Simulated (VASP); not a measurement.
TmTe (space group Pm-3m): computed properties

Calculation: PBEsol GGA, VASP's PBE PAW potentials (set 64) (plane waves; VASP 6.6.1).

```
Item                                                                   Value
----------------------------------  ----------------------------------------
space group                                                      Pm-3m (221)
cell                                a = b = c = 3.6856 Å, α = β = γ = 90.00°
volume per atom                                               25.03 Å^3/atom
band gap (over mesh and band path)  none (metal, semimetal or under 0.01 eV)
Hill bulk modulus                                                   73.6 GPa
Hill shear modulus                                                  27.3 GPa
Poisson's ratio                                                        0.335
band gap with spin-orbit coupling                            none (metallic)
density                                                           9.84 g/cm³
optical Γ-point spectrum                                       101 (×3) cm⁻¹
C11                                                                  153 GPa
C12                                                                 34.0 GPa
C44                                                                 15.3 GPa
```

TmTe is taken in the cubic space group Pm-3m (No. 221), the CsCl type structure, Pearson symbol cP2. Cell: a = b = c = 3.6856 Å, α = β = γ = 90.00°. Tm on 1b is coordinated by 8 Te at 3.192 Å (cubic). Te on 1a has 8 Tm at 3.192 Å and 6 Te at 3.686 Å. (Neighbours: up to the widest gap in distance over summed covalent radii, below 1.35, at either atom; cation-cation and far metal-metal contacts left out.)

The 4f electrons are frozen in the core of the lanthanide potential, so 4f levels, which can set the real gap, and their magnetism are missing. The core fixes Tm as trivalent, which leaves an electron in the conduction band and makes the cell a metal; in real TmTe at ambient pressure Tm is essentially divalent, and the compound is a semiconductor. Finite-difference elastic constants of metals are sensitive to mesh and smearing; shear constants can be off by tens of GPa. Unless said otherwise, spin-orbit coupling is left out, though it shifts the bands of the heavy elements here.

The structure comes from a computed database's TmTe entry (Pm-3m); it isn't the ambient phase, which has the rock salt structure. It was relaxed first. Symmetry was kept, so distortions that lower it aren't found.
